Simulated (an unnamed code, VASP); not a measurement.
# One calculation of NaRh, two programs

```
CELL_PARAMETERS angstrom
3.37669 0.00000 0.00000
-1.68834 2.92430 0.00000
0.00000 0.00000 5.22210
ATOMIC_POSITIONS crystal
Na 0.00000 0.00000 0.00000
Rh 0.33333 0.66667 0.50000
```

Alike in both runs: task relaxation of cell and atoms; functional PBE; k mesh 6 × 6 × 4; occupations gaussian, width 0.1 eV; no spin polarisation.

|  | VASP | unnamed code |
| --- | --- | --- |
| version | VASP 6.6.1 | unnamed code |
| potentials or method | VASP PAW PBE potentials, release 64 (Na_pv, Rh_pv) | scalar-relativistic, plane waves, PAW |
| plane-wave cutoff (eV) | 600 | 420 |
| valence electrons in the cell | 22 | 26 |

The unnamed code gave:

```
gap on the k mesh at the Fermi level, each at its own relaxed structure (eV) : none
relaxed volume (Å³/atom)                                                     : 16.52
relaxed cell length with the largest relative difference (Å)                 : 2.760
energy change over the relaxation (meV/atom)                                 : -629
```

What did VASP give for the same quantities?

gap on the k mesh at the Fermi level, each at its own relaxed structure (eV): none; relaxed volume (Å³/atom): 16.55; relaxed cell length with the largest relative difference (Å): 2.762; energy change over the relaxation (meV/atom): -627.

A gap of «none» marks a metal or a gap that the smearing closes. The two sets of potentials don't hold the same shells in valence.

Caveats: the volume moved by over 15 % (VASP).

Run times:

|  | VASP | unnamed code |
| --- | --- | --- |
| wall time | not given | 14 s |
| run on | 1 core | 1 thread |
| processor | AMD EPYC 9R45 (Zen 5) | Intel Xeon Platinum 8375C (Ice Lake) |
| launch command | `mpirun -np 1 vasp_std > vasp.out` | `dft run input.yaml --threads 1 --pin off --max-ram 2048MiB --backend cpu --events-out ev --progress --plain --runs-dir out` |

Each run was timed once on a shared host, so it is rough. The unnamed code's time covers its whole relaxation, of 8 steps. The unnamed code was a development build. These times show the scale of the cost.
